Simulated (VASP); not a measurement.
These are LDA (Ceperley-Alder, Perdew-Zunger), VASP's LDA PAW potentials (set 64) (plane waves; VASP) values and carry that method's errors.

The input files of a VASP run:

### INCAR
```
SYSTEM = BN
PREC = Accurate
ENCUT = 520
EDIFF = 1E-8
NELM = 100
ALGO = Normal
LREAL = .FALSE.
LASPH = .TRUE.
ISMEAR = 0
SIGMA = 0.05
LWAVE = .FALSE.
LCHARG = .FALSE.
IBRION = 1
ISIF = 2
NSW = 30
EDIFFG = -0.001
```

### POSCAR
```
BN
1
    0.0000000000     1.8036645256     1.8036645256
    1.8036645256     0.0000000000     1.8036645256
    1.8036645256     1.8036645256     0.0000000000
B N
1 1
Direct
  0.0000000000   0.0000000000   0.0000000000
  0.2500000000   0.2500000000   0.2500000000
```

KPOINTS:
```
Automatic mesh
0
Gamma
11 11 11
0 0 0
```

POTCAR, in this order: B N (LDA.64 set). Program: vasp_std.

What VASP printed:

File OSZICAR:
```
       N       E                     dE             d eps       ncg     rms          rms(c)
DAV:   1     0.579964842156E+01    0.57996E+01   -0.52336E+03   944   0.990E+02
DAV:   2    -0.204268676644E+02   -0.26227E+02   -0.25624E+02  1264   0.152E+02
DAV:   3    -0.205505688564E+02   -0.12370E+00   -0.12370E+00  1016   0.132E+01
DAV:   4    -0.205506842196E+02   -0.11536E-03   -0.11536E-03  1232   0.389E-01
DAV:   5    -0.205506842445E+02   -0.24955E-07   -0.24955E-07   968   0.428E-03    0.654E+00
DAV:   6    -0.195521049363E+02    0.99858E+00   -0.38118E+00   896   0.140E+01    0.311E+00
DAV:   7    -0.194407291099E+02    0.11138E+00   -0.97642E-02  1200   0.286E+00    0.178E+00
DAV:   8    -0.194087635404E+02    0.31966E-01   -0.61007E-02   968   0.195E+00    0.181E-01
DAV:   9    -0.194086062204E+02    0.15732E-03   -0.46174E-04   896   0.243E-01    0.794E-02
DAV:  10    -0.194085875459E+02    0.18675E-04   -0.54367E-05  1184   0.857E-02    0.133E-02
DAV:  11    -0.194085880352E+02   -0.48939E-06   -0.18817E-06   952   0.111E-02    0.491E-03
DAV:  12    -0.194085879407E+02    0.94575E-07   -0.58735E-07   952   0.557E-03    0.193E-04
DAV:  13    -0.194085879417E+02   -0.10513E-08   -0.93474E-09   512   0.116E-03
   1 F= -.19408588E+02 E0= -.19408588E+02  d E =-.194086E+02
```

### OUTCAR
```
------------------------ aborting loop because EDIFF is reached ----------------------------------------
  FORCE on cell =-STRESS in cart. coord.  units (eV):
  Direction    XX          YY          ZZ          XY          YZ          ZX
  --------------------------------------------------------------------------------------
  Total       -0.5667102     -0.5667102     -0.5667102      0.0000000      0.0000000     -0.0000000
  in kB      -77.3703060    -77.3703060    -77.3703060      0.0000000      0.0000000     -0.0000000
  external PRESSURE =     -77.3703060 kB  Pullay stress =       0.0000000 kB
  volume of cell :       11.74
      direct lattice vectors                 reciprocal lattice vectors
     0.000000000  1.803664526  1.803664526    -0.277213414  0.277213414  0.277213414
     1.803664526  0.000000000  1.803664526     0.277213414 -0.277213414  0.277213414
     1.803664526  1.803664526  0.000000000     0.277213414  0.277213414 -0.277213414
  FREE ENERGIE OF THE ION-ELECTRON SYSTEM (eV)
  ---------------------------------------------------
  free  energy   TOTEN  =       -19.4085879417 eV

  energy  without entropy=      -19.4085879417  energy(sigma->0) =      -19.40858794

 reached required accuracy - stopping structural energy minimisation
```
(Selected blocks of OUTCAR.)

OUTCAR:
```
 val. band max:        7.4690841488   @ k =   0.0000   0.0000   0.0000

 cond. band min:      11.9250710499   @ k =   0.4545   0.4545   0.0000


 Fermi energy:         7.7288965705

 k-point     1 :       0.0000    0.0000    0.0000
  band No.  band energies     occupation
      1     -12.6729      2.00000
      2       7.4691      2.00000
      3       7.4691      2.00000
      4       7.4691      2.00000
      5      16.1821      0.00000
      6      16.1821      0.00000
      7      16.1821      0.00000
      8      18.0127      0.00000

 k-point     2 :       0.0909    0.0000    0.0000
  band No.  band energies     occupation
      1     -12.4700      2.00000
      2       6.4029      2.00000
      3       7.2530      2.00000
      4       7.2530      2.00000
      5      16.4572      0.00000
      6      16.5071      0.00000
      7      16.5071      0.00000
      8      18.6345      0.00000

 k-point     3 :       0.1818    0.0000    0.0000
  band No.  band energies     occupation
      1     -11.8703      2.00000
      2       4.0234      2.00000
      3       6.7467      2.00000
      4       6.7467      2.00000
      5      16.8715      0.00000
      6      17.2234      0.00000
      7      17.2234      0.00000
      8      20.0308      0.00000

 k-point     4 :       0.2727    0.0000    0.0000
  band No.  band energies     occupation
      1     -10.9068      2.00000
      2       1.3128      2.00000
      3       6.1965      2.00000
      4       6.1965      2.00000
      5      17.2592      0.00000
      6      17.8256      0.00000
      7      17.8256      0.00000
      8      21.3107      0.00000

 k-point     5 :       0.3636    0.0000    0.0000
  band No.  band energies     occupation
      1      -9.6810      2.00000
      2      -1.2125      2.00000
      3       5.7675      2.00000
      4       5.7675      2.00000
      5      17.5704      0.00000
      6      18.0586      0.00000
      7      18.0586      0.00000
...
```

The compound is BN in the zinc blende structure. This cell is one point of a volume scan, at 1.02 of the reference volume. The start is the result of an earlier pass.
